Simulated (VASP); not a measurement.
Bulk BAs (zinc blende), strained like a (001) film but without vacuum. The strain is uniaxial, along one in-plane face diagonal of the cubic cell, with the other in-plane diagonal held at its unstrained length, and normal axis and ions relaxed with PBEsol. Gaps from mBJ with SOC in VASP (PAW), over mesh and path in the film cell's folded zone.

| strain (%) | gap (eV) |
|---|---|
| -1 | 1.609 |
| +1 | 1.570 |

### Question
Take the line through the two rows and predict the gap at -2 %.

### Answer
The slope is -0.019 eV per cent, which gives 1.590 + (-0.019)(-2) = 1.63 eV. The run gave 1.50 eV, -0.13 eV from the line, so the dependence isn't linear over this range; another valley or band may have taken over.

The compound is BAs in the zinc blende structure.
